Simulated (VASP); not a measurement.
Method: PBEsol GGA, VASP's PBE PAW potentials (set 64) (plane waves; VASP 6.6.1).

VASP ran on this input.

POSCAR:
```
As2S3
1
    5.7561770000     0.0000000000     0.0000000000
    0.0139290000     8.8673700000     0.0000000000
    2.4004610000     2.0404930000    10.0070100000
As S
8 12
Direct
  0.6073000000   0.6409600000   0.3246000000
  0.3927000000   0.3590400000   0.6754000000
  0.1798400000   0.8280800000   0.1664000000
  0.8201600000   0.1719200000   0.8336000000
  0.6237800000   0.3248700000   0.1699100000
  0.3762200000   0.6751300000   0.8300900000
  0.0665200000   0.1392800000   0.3285700000
  0.9334800000   0.8607200000   0.6714300000
  0.0964400000   0.0776400000   0.1266600000
  0.9035600000   0.9223600000   0.8733400000
  0.4936500000   0.8775900000   0.2462500000
  0.5063500000   0.1224100000   0.7537500000
  0.2455700000   0.3759900000   0.2536300000
  0.7544300000   0.6240100000   0.7463700000
  0.9400900000   0.7297700000   0.3681500000
  0.0599100000   0.2702300000   0.6318500000
  0.6979100000   0.2293200000   0.3715400000
  0.3020900000   0.7706800000   0.6284600000
  0.7449600000   0.5739400000   0.1248300000
  0.2550400000   0.4260600000   0.8751700000
```

### INCAR
```
SYSTEM = As2S3
PREC = Accurate
ENCUT = 300
EDIFF = 1E-6
NELM = 100
ALGO = Normal
LREAL = Auto
LASPH = .TRUE.
ISMEAR = 0
SIGMA = 0.01
GGA = PS
LMAXMIX = 4
LWAVE = .FALSE.
LCHARG = .FALSE.
ISIF = 2
```

KPOINTS:
```
Automatic
0
gamma
  4 3 2
```

POTCAR, in this order: As S (PBE.64 set). Program: vasp_std.

The resulting files:

File OSZICAR:
```
       N       E                     dE             d eps       ncg     rms          rms(c)
DAV:   1     0.502870668461E+03    0.50287E+03   -0.33964E+04  1876   0.910E+02
DAV:   2    -0.457955088283E+02   -0.54867E+03   -0.52667E+03  2373   0.203E+02
DAV:   3    -0.960885699227E+02   -0.50293E+02   -0.49845E+02  2200   0.666E+01
DAV:   4    -0.977942336409E+02   -0.17057E+01   -0.16972E+01  2576   0.125E+01
DAV:   5    -0.978331390436E+02   -0.38905E-01   -0.38850E-01  2312   0.201E+00    0.271E+01
DAV:   6    -0.956454089928E+02    0.21877E+01   -0.53366E+00  2280   0.629E+00    0.185E+01
DAV:   7    -0.955208244614E+02    0.12458E+00   -0.21420E+00  2360   0.379E+00    0.186E+00
DAV:   8    -0.954640933774E+02    0.56731E-01   -0.29189E-01  2200   0.171E+00    0.143E+00
DAV:   9    -0.954678815392E+02   -0.37882E-02   -0.49607E-02  2192   0.692E-01    0.327E-01
DAV:  10    -0.954673016862E+02    0.57985E-03   -0.35651E-03  2344   0.211E-01    0.257E-01
DAV:  11    -0.954675455682E+02   -0.24388E-03   -0.97667E-04  2216   0.101E-01    0.703E-02
DAV:  12    -0.954675063485E+02    0.39220E-04   -0.14593E-04  2584   0.362E-02    0.443E-02
DAV:  13    -0.954675105010E+02   -0.41524E-05   -0.45787E-05  2184   0.208E-02    0.189E-02
DAV:  14    -0.954675143692E+02   -0.38682E-05   -0.10666E-05  2496   0.944E-03    0.145E-02
DAV:  15    -0.954675153931E+02   -0.10240E-05   -0.70364E-06  2032   0.843E-03    0.553E-03
DAV:  16    -0.954675158273E+02   -0.43415E-06   -0.10322E-06  1400   0.350E-03
   1 F= -.95467516E+02 E0= -.95467516E+02  d E =-.419677E-47
```

### OUTCAR
```
------------------------ aborting loop because EDIFF is reached ----------------------------------------
  FORCE on cell =-STRESS in cart. coord.  units (eV):
  Direction    XX          YY          ZZ          XY          YZ          ZX
  --------------------------------------------------------------------------------------
  Total        4.6241217      5.0271833      4.5424827     -0.0002789     -0.6209014     -0.0933063
  in kB       14.5046260     15.7689218     14.2485463     -0.0008748     -1.9476007     -0.2926767
  external PRESSURE =      14.8406981 kB  Pullay stress =       0.0000000 kB
  volume of cell :      510.78
      direct lattice vectors                 reciprocal lattice vectors
     5.756177000  0.000000000  0.000000000     0.173726416 -0.000272892 -0.041617491
     0.013929000  8.867370000  0.000000000     0.000000000  0.112773009 -0.022995134
     2.400461000  2.040493000 10.007010000     0.000000000  0.000000000  0.099929949
 POSITION                                       TOTAL-FORCE (eV/Angst)
 -----------------------------------------------------------------------------------
      4.28384      6.34597      3.24828        -0.291012     -0.378453      0.420026
      3.88672      4.56189      6.75873         0.291012      0.378453     -0.420026
      1.44616      7.68243      1.66517        -0.165296     -0.427160     -0.417154
      6.72441      3.22543      8.34184         0.165296      0.427160      0.417154
      4.00298      3.22744      1.70029         0.146386     -0.436049     -0.413382
      4.16759      7.68042      8.30672        -0.146386      0.436049      0.413382
      1.17356      1.90549      3.28800         0.278587     -0.385513      0.411818
      6.99701      9.00237      6.71901        -0.278587      0.385513     -0.411818
      0.86025      0.94691      1.26749        -0.160265      0.241607     -0.431597
      7.31032      9.96095      8.73952         0.160265     -0.241607      0.431597
      3.44487      8.28439      2.46423         0.213737      0.483815      0.017623
      4.72569      2.62348      7.54278        -0.213737     -0.483815     -0.017623
      2.02761      3.85157      2.53808        -0.211067      0.483582      0.029903
      6.14296      7.05629      7.46893         0.211067     -0.483582     -0.029903
      6.30522      7.22235      3.68408         0.217441      0.105154      0.415199
      1.86535      3.68551      6.32293        -0.217441     -0.105154     -0.415199
      4.91235      2.79159      3.71800        -0.210196      0.113910      0.409482
      3.25821      8.11627      6.28901         0.210196     -0.113910     -0.409482
      4.59577      5.34405      1.24918         0.147836      0.230564     -0.425213
      3.57480      5.56381      8.75783        -0.147836     -0.230564      0.425213
 -----------------------------------------------------------------------------------
    total drift:                                0.000000      0.000000      0.000000
  FREE ENERGIE OF THE ION-ELECTRON SYSTEM (eV)
  ---------------------------------------------------
  free  energy   TOTEN  =       -95.4675158273 eV

  energy  without entropy=      -95.4675158273  energy(sigma->0) =      -95.46751583
```
(Selected blocks of OUTCAR.)

The structure comes from a computed database's As2S3 entry; how it stands against other phases isn't given here. The cell was not relaxed at this level.
